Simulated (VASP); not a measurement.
A convergence study with VASP on BP (zinc blende): one setting is varied, all else stays as given below, so the limit is that of these other settings.

```
BP
1.0
    0.00000     2.27000     2.27000
    2.27000     0.00000     2.27000
    2.27000     2.27000     0.00000
B P
1 1
Direct
  0.00000   0.00000   0.00000
  0.25000   0.25000   0.25000
```

Level of theory: LDA (Ceperley-Alder, Perdew-Zunger), VASP's LDA PAW potentials (set 64) (plane waves; VASP 6.6.1). The tightest run used: 700 eV cut-off, 19×19×19 Γ-centred mesh, Gaussian smearing of 0.050 eV, potentials B P.

```csv
setting,E (eV/atom),pressure (GPa),irreducible k-points
1×1×1 mesh,3.7870,99.94,1
2×2×2 mesh,-5.7487,9.43,3
3×3×3 mesh,-6.8800,-2.07,4
4×4×4 mesh,-7.1079,-4.46,8
5×5×5 mesh,-7.1677,-5.15,10
6×6×6 mesh,-7.1855,-5.38,16
```

### Question
These are the cheaper rows. Estimate the results at 19×19×19 mesh, and how far the last row shown lies from them.

### Answer

```json
[
 {"quantity": "E (eV/atom)", "tightest run": "-7.1943", "last row shown is off by": "0.0088"},
 {"quantity": "pressure (GPa)", "tightest run": "-5.50", "last row shown is off by": "0.13"}
]
```

The compound is BP in the zinc blende structure. The cell was not relaxed at this level.
